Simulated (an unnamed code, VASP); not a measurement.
# Cross-check of KNaH2 (CuAu-ordered zincblende type (invented)) between VASP and the unnamed code, part 3 of 3

Aim: how closely do two programs agree when they are given the same cell, functional and k mesh? The cell is generated by rule, not measured, and may not be a known phase. The cell is taken from a series of runs on this material, whose earlier steps may have relaxed, scaled, displaced or heated it; both programs get it as it stands.

VASP 6.6.1 and the unnamed code.

So far: Set-up; VASP: zone-centre phonons, PBEsol.

### Step 3. The unnamed code: zone-centre phonons, PBEsol

Level of this step: the unnamed code beside VASP: Kohn-Sham DFT, plane waves, PBEsol (unnamed code).

The unnamed code runs on its PAW soft_1 files.

The same cell, functional and mesh now go to the unnamed code, which takes its cutoff from its data sets.

Contents of input.yaml:

```yaml
crystal:
  lattice:
    - [4.430377897, 0.0, 0.0]
    - [0.0, 4.430377897, 0.0]
    - [0.0, 0.0, 3.874428419]
  atoms:
    - { symbol: Na, position: [0.0, 0.0, 0.0] }
    - { symbol: K, position: [0.5, 0.5, 0.5] }
    - { symbol: H, position: [0.0, 0.5, 0.1311500934] }
    - { symbol: H, position: [0.5, 0.0, 0.8688499066] }
kpoints:
  mp_grid: { grid: [6, 6, 6] }
hamiltonian:
  xc: pbesol
  pseudopotentials: { kind: paw, paw: { folder: soft_1 }, xc_functional: pbe }
scf:
  occupations: { method: fixed }
output:
  eigenvalues: true
phonons:
  method: dfpt
  dielectric: true
  rigid_motions: translations
```

Launch:

```bash
$ dft run input.yaml --threads 4 --pin off --max-ram 9216MiB --backend cpu --events-out ev --progress --plain --runs-dir out
```

Numbers of over 12 decimals in the logs are rounded to 6 here.

What it wrote:

```text
Engine: dft, x86_64-unknown-linux-gnu
Pseudopotentials: kind: paw
Pseudopotential: Na, paw, valence charge 9, recommended cutoff 420 eV (normal), soft_1/Na.paw
Pseudopotential: K, paw, valence charge 9, recommended cutoff 420 eV (normal), soft_1/K.paw
Pseudopotential: H, paw, valence charge 1, recommended cutoff 420 eV (normal), soft_1/H.paw
Functional definition: PBEsol
  exchange = pbesol_x
  correlation = pbesol_c
Crystal: 4 atoms, lattice volume = 76.048 Å³
Basis set: ecut = 420 eV, 1485 PW (Γ), exchange–correlation on 60×60×54 points (8 copies of the dense FFT grid, shifted against one another)
Bands: 14, of which v1, the nominal top of the filled ones, is band 10 counted from 1 (9 counted from 0)
Symmetry: 8 space group operations
k-points: 112 of 216 (irreducible under 1 space group operation, time reversal used)
Non-local potential: Na, projectors of the file, l = 0: 3, l = 1: 2, l = 2: 1
Non-local potential: K, projectors of the file, l = 0: 3, l = 1: 2, l = 2: 2
Non-local potential: H, projectors of the file, l = 0: 2, l = 1: 1
PAW form: soft (Blöchl's): semilocal exchange-correlation on the pseudo side does not see the compensation charge
PAW frozen core: Na, regenerated for the run's functional, and the local potential with it (the file was generated under x = pbe(κ = 0.804, μ = 0.219515), c = pbe(β = 0.066725))
PAW frozen core: K, regenerated for the run's functional, and the local potential with it (the file was generated under x = pbe(κ = 0.804, μ = 0.219515), c = pbe(β = 0.066725))
PAW one-centre angular grid: Na, 110 points (default); XC on 64 Gauss nodes
PAW one-centre angular grid: K, 110 points (default); XC on 64 Gauss nodes
PAW one-centre angular grid: H, 110 points (default); XC on 64 Gauss nodes
Initial density: superposition of atomic densities (chi_scale 0.1, normalization cell, long waves kept (reshape's long-wave potential 0.00 eV rms))
Initial wavefunctions: pseudopotential atomic-orbital guess
Functional: x = pbesol(κ = 0.804, μ = 0.123457), c = pbesol(β = 0.046)
SCF iter   1: F=—  HF=-3024.506010 eV  |F-HF|=—  |Δ(HF+E_count)|=         —  Δρ=4.62e-2  dr2=2.25e0  ethr=3.10e-3  ⟨swp⟩=5.0  Hψ=7545  notcnv=0  defer=216
preconditioner: auto → Resta (q_TF=auto, 2.184 Å⁻¹)  ε∞=2.0  [insulator: Δε(μ)=3.461 eV  Ē_g=13.411 eV  n_scr=18 (ndim 8)  ℏωp=13.5 eV  f_vac=0.000  ε∞_Penn≈2.0]
SCF iter   2: F=—  HF=-3023.807532 eV  |F-HF|=—  |Δ(HF+E_count)|=   6.98e-1  Δρ=1.57e-2  dr2=3.64e-1  ethr=3.10e-3  ⟨swp⟩=2.0  Hψ=2963  notcnv=0  defer=193
SCF iter   3: F=—  HF=-3023.716390 eV  |F-HF|=—  |Δ(HF+E_count)|=   9.11e-2  Δρ=4.05e-3  dr2=1.08e-2  ethr=1.82e-3  ⟨swp⟩=2.0  Hψ=2023  notcnv=0  defer=217
SCF iter   4: F=—  HF=-3023.722839 eV  |F-HF|=—  |Δ(HF+E_count)|=   6.45e-3  Δρ=1.08e-3  dr2=8.39e-4  ethr=5.40e-5  ⟨swp⟩=2.8  Hψ=2111  notcnv=0  defer=221
SCF iter   5: F=—  HF=-3023.723313 eV  |F-HF|=—  |Δ(HF+E_count)|=   4.74e-4  Δρ=1.82e-4  dr2=3.23e-5  ethr=4.19e-6  ⟨swp⟩=2.0  Hψ=2916  notcnv=0  defer=221
SCF iter   6: F=—  HF=-3023.723358 eV  |F-HF|=—  |Δ(HF+E_count)|=   4.52e-5  Δρ=5.42e-5  dr2=2.09e-6  ethr=1.61e-7  ⟨swp⟩=2.9  Hψ=2818  notcnv=0  defer=185
SCF iter   7: F=—  HF=-3023.723362 eV  |F-HF|=—  |Δ(HF+E_count)|=   3.17e-6  Δρ=9.79e-6  dr2=9.30e-8  ethr=1.04e-8  ⟨swp⟩=2.0  Hψ=2464  notcnv=0  defer=10
SCF iter   8: F=—  HF=-3023.723362 eV  |F-HF|=—  |Δ(HF+E_count)|=   5.03e-8  Δρ=9.11e-7  dr2=9.56e-10  ethr=4.65e-10  ⟨swp⟩=2.0  Hψ=1795  notcnv=0  defer=10
SCF iter   9: F=-3023.723362 eV  HF=-3023.723362 eV  |F-HF|=2.00e-11  |Δ(HF+E_count)|=   1.47e-9  Δρ=1.30e-7  dr2=2.01e-11  ethr=1.00e-12  ⟨swp⟩=9.1  Hψ=10359  notcnv=0
SCF 1 converged in 9 iterations: F = -3023.723362 eV  dr2 = 2.01e-11
  greatest PAW one-centre occupation: 0.999 electrons in one spin orbital (limit 2), on the Na atom at site 0 (counted from 0), in its partial waves of l = 0
DFPT response loops at Γ: preconditioner auto → none (the input reference at scf.mixing.eps_inf says where Resta's filter doesn't serve); β = 0.50; Broyden in place of MSR1
── the response to a field inside a basis, on 6×6×6 k-points: an SCF that follows is theirs, and a resumed run solves both again ──
Bands: 11, of which v1, the nominal top of the filled ones, is band 10 counted from 1 (9 counted from 0)
k-points: 18 of 216 (time reversal used)
Initial density: handed on by an earlier stage of this run
Initial wavefunctions: pseudopotential atomic-orbital guess (no wavefunctions were taken with the density)
Eigensolver: Dense (18 Hₖ)
SCF iter   1: F=—  HF=-3023.722377 eV  |F-HF|=—  |Δ(HF+E_count)|=         —  Δρ=1.36e-4  dr2=2.98e-6  ethr=1.00e-1
preconditioner: auto → Resta (q_TF=auto, 2.184 Å⁻¹)  ε∞=2.3  [insulator: Δε(μ)=2.508 eV  Ē_g=11.607 eV  n_scr=18 (ndim 8)  ℏωp=13.5 eV  f_vac=0.042  ε∞_Penn≈2.3]
SCF iter   2: F=—  HF=-3023.722380 eV  |F-HF|=—  |Δ(HF+E_count)|=   2.67e-6  Δρ=6.92e-5  dr2=7.56e-7  ethr=1.49e-8
SCF iter   3: F=-3023.722381 eV  HF=-3023.722381 eV  |F-HF|=7.08e-9  |Δ(HF+E_count)|=   1.16e-6  Δρ=5.45e-6  dr2=1.04e-8  ethr=3.78e-9
SCF 1 converged in 3 iterations: F = -3023.722381 eV  dr2 = 1.04e-8
DFPT response loops at Γ: mixed as the last ones told, above
SCF converged after 9 iterations
Free energy (F): -3023.723362 eV
Harris-Foulkes:  -3023.723362 eV  (|F-HF|=2.00e-11)
Internal energy: -3023.723362 eV  (E = F + TS)
E sigma→0 (E₀):  -3023.723362 eV
Fermi energy:    1.335661 eV
--- Per-component energies (eV) ---
  E_band       = -346.784644
  E_kinetic    = 393.451458
  E_local      = -2163.032160  (includes V_loc(G=0)·N_el)
  E_nonlocal   = 293.546226
  E_hartree    = 745.849271
  E_xc         = -187.276539
  E_vxc        = -233.592251  (∫ρ·V_xc dr)
  E_paw        = -1046.558216  (= ΣΔE_a)
  E_vpaw       = -128.854740  (= ΣTr[D̂ρ^β])
  E_aug_tail   = -0.001779  (compensation charges beyond the density's cutoff)
  E_ewald      = -1059.864201
  E_core_change = 0.162579  (= ΣΔE_core)
  E_smearing   = -0.000000  (= −TS)
  E_closure    = -0.000000  (closes the sum)
  Σ components = -3023.723362   (vs F -3023.723362, Δ=0.00e0)
--- Band table (eV; the first three rows and the last of 112) ---
  k-point 0: bands = [... 6 lower, -11.1878, -11.0845, -1.6165, 1.2385, 6.2661, 7.9693, 7.9693, 9.1004]
  k-point 1: bands = [... 6 lower, -11.1811, -11.1495, -1.3619, 1.3113, 5.7507, 7.8220, 7.8220, 8.5022]
  k-point 2: bands = [... 6 lower, -11.1677, -11.1677, -0.7078, 1.3357, 4.7559, 7.2077, 7.5061, 7.5061]
  k-point 111: bands = [... 6 lower, -11.2348, -11.2348, 0.7374, 0.7374, 5.2744, 6.7618, 6.7618, 7.0450]
--- Phonons (Γ-DFPT): 7 representative perturbations + reference, on 112 of 216 k-points (Σ response iterations 25) ---
  k mesh reduced under 1 symmetry operation, with k and −k counted as one. Each operation leaves every solved perturbation unchanged. A smaller set is not considered because the run solves the response to a homogeneous field
  ASR residual: 6.415e-5 → 0.000e0 eV/Å²; symmetrization residual: 4.170e-7 eV/Å²
  ASR residual per site (eV/Å²): 6.42e-5 2.11e-5 1.36e-5 1.36e-5
  Γ frequencies (cm⁻¹): 0.00 0.00 0.00 113.49 157.78 157.78 365.38 437.92 602.23 602.23 805.01 805.01
  ε∞ (high-frequency dielectric tensor):
        2.976395     0.000000     0.000000
        0.000000     2.976395     0.000000
        0.000000     0.000000     3.027233
  ε⁰ (static dielectric tensor: ions relaxed, cell fixed):
        6.197356    -0.000000     0.000000
       -0.000000     6.197356     0.000000
        0.000000     0.000000    11.880451
  ε⁰ − ε∞ (ionic part):
        3.220962    -0.000000     0.000000
       -0.000000     3.220962     0.000000
        0.000000     0.000000     8.853217
  softest optical mode at Γ: 113.49 cm⁻¹; the repairs (sum rule, projections) moved no ω² at Γ by more than (2.24 cm⁻¹)²
  Born effective charges Z* (e; rows j = field, columns β = displacement):
    site 0:
         1.00315   -0.00000    0.00000
        -0.00000    1.00315   -0.00000
         0.00000   -0.00000    0.84767
    site 1:
         0.89753    0.00000    0.00000
         0.00000    0.89753   -0.00000
         0.00000   -0.00000    1.04004
    site 2:
        -0.93099    0.00000   -0.00000
         0.00000   -0.96970    0.00000
        -0.00000    0.00000   -0.94385
    site 3:
        -0.96970    0.00000   -0.00000
         0.00000   -0.93099    0.00000
        -0.00000    0.00000   -0.94385
  Z* charge neutrality: 7.740e-4 e pre-enforcement
  solved inside a basis spanned on kpoints, on 6×6×6 k-points, its susceptibility summed on 8×8×10: ε∞ is read to err by 6.3e-3, Z* by 9.8e-3 e (field_mesh: kpoints solves on kpoints); Z* is corrected for what the basis lacks
  optical modes at Γ without the LO–TO term, one row a degenerate level:
      ω (cm⁻¹)  modes    IR ((D/Å)²/amu)
        113.49      1             0.0003
        157.78      2             0.0038
        365.38      1            42.1386
[...]
optical modes at Γ + LO–TO along q̂ = [1.0000, 0.0000, 0.0000]:
      ω (cm⁻¹)  modes    IR ((D/Å)²/amu)
[...]
optical modes at Γ + LO–TO along q̂ = [0.0000, 1.0000, 0.0000]:
      ω (cm⁻¹)  modes    IR ((D/Å)²/amu)
[...]
805.01      1             2.7655
        901.00      1            37.3159
  optical modes at Γ + LO–TO along q̂ = [0.0000, 0.0000, 1.0000]:
      ω (cm⁻¹)  modes    IR ((D/Å)²/amu)
        113.50      1             0.0000
        157.78      2             0.0038
        437.92      1             0.0000
        602.23      2            80.1542
        723.81      1            42.1388
        805.01      2             5.5310
```

Elapsed: 25 s, on 4 threads of Intel Xeon Platinum 8488C (Sapphire Rapids), shared host; peak memory 0.84 GiB.

In the SCF lines HF is the Harris–Foulkes energy and dr2 the Hartree energy of the density residual, in eV; the loop may stop once dr2 is under the threshold and the program's other checks hold. Hψ counts applications of the Hamiltonian.

### Step 4. Side by side

Known differences besides the potentials themselves: fixed occupations in the unnamed code, narrow Gaussian smearing in VASP; VASP's response is taken on the typed mesh, the unnamed code refines its own for the field response alone; the data sets hold 20 valence electrons in the unnamed code (on its PAW soft_1 files) and 18 in VASP; the cutoff is 420 eV in the unnamed code and 500 eV in VASP; the unnamed code makes its cores anew for this functional, VASP keeps those of its PBE data sets. Total energies have different zeros and are not compared.

Both answers:

| quantity | unnamed code | VASP | difference |
| --- | --- | --- | --- |
| ε∞ xx | 2.98 | 2.98 | -0.04 % |
| ε∞ yy | 2.98 | 2.98 | -0.04 % |
| ε∞ zz | 3.03 | 3.03 | +0.01 % |
| Born charge of Na1 (mean of the diagonal) (e) | 0.95 | 0.95 | 0.00 |
| Born charge of K2 (mean of the diagonal) (e) | 0.94 | 0.95 | 0.00 |
| Born charge of H3 (mean of the diagonal) (e) | -0.95 | -0.95 | 0.00 |
| optical mode 1 (cm⁻¹) | 113.5 | 115.0 | -1.33 % |
| optical mode 2 to 3 (cm⁻¹) | 157.8 | 158.5 | -0.43 % |
| optical mode 4 (cm⁻¹) | 365.4 | 368.1 | -0.74 % |
| optical mode 5 (cm⁻¹) | 437.9 | 441.5 | -0.80 % |
| optical mode 6 to 7 (cm⁻¹) | 602.2 | 607.6 | -0.89 % |
| optical mode 8 to 9 (cm⁻¹) | 805.0 | 811.0 | -0.74 % |

Modes are paired by rising frequency, not by their patterns, so a pair may set unlike modes beside each other; they are those without the splitting of longitudinal modes.

### Step 5. Results

```
r.m.s. difference of the optical zone-centre modes, each program's sorted by frequency (zone-centre phonons, PBEsol) : 4.1 cm⁻¹
difference in optical mode 1 (zone-centre phonons, PBEsol)                                                           : -1.3 %
```

The r.m.s. difference of the optical zone-centre modes, each program's sorted by frequency is 4.1 cm⁻¹ (zone-centre phonons, PBEsol). The data sets hold unlike numbers of valence electrons (20 in the unnamed code and 18 in VASP), so part of the differences may come from the potentials. Among the rows given in per cent, the largest difference of the zone-centre phonons, PBEsol pair is in optical mode 1, -1.3 %. Such differences can come from data sets, numerical settings and the points named under the comparisons, not from the functional's error against experiment.

[Lines on the potential files, build, host, timing and source positions are cut from VASP's logs without a mark.]

[Logs are printed without paths, hosts, clocks, repeated set-up lines and the standing remarks that a program may print on its own settings, such as how far it seeks lower states.]

[Hosts, paths, dates, database ids (printed as entryN), source tags and the programs' standing remarks are cut or masked in the printed files.]

[VASP runs that did not converge can be left out without a line of their own.]
